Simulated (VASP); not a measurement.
Given:

```
CELL_PARAMETERS angstrom
      0.00000     2.97140     2.97140
      2.97140     0.00000     2.97140
      2.97140     2.97140     0.00000
ATOMIC_POSITIONS crystal
  Al 0.25000 0.25000 0.25000
  Al 0.71635 0.71635 0.78365
  Pt 0.00000 0.00000 0.00000
```

Computed with PBE GGA, VASP's PBE PAW potentials (set 64) (plane waves; VASP). Settings: 480 eV cut-off, 8×8×8 Γ-centred mesh, first-order Methfessel-Paxton smearing of 0.10 eV, potentials Al Pt.

Task: Which forces act on the atoms, in eV/Å?

Result: 
```csv
atom,Fx,Fy,Fz
Al1,0.000,0.000,-0.420
Al2,0.000,0.000,1.239
Pt3,0.000,0.000,-0.818
```

Task: Give the stress tensor in GPa (positive for a compressed cell).

Result: 
```
 1.16  -4.77   0.00
-4.77   1.16   0.00
 0.00   0.00   1.80
```
The pressure is its mean diagonal, 1.37 GPa.

The compound is PtAl2 in the fluorite structure. This cell was strained or had an atom moved on purpose.
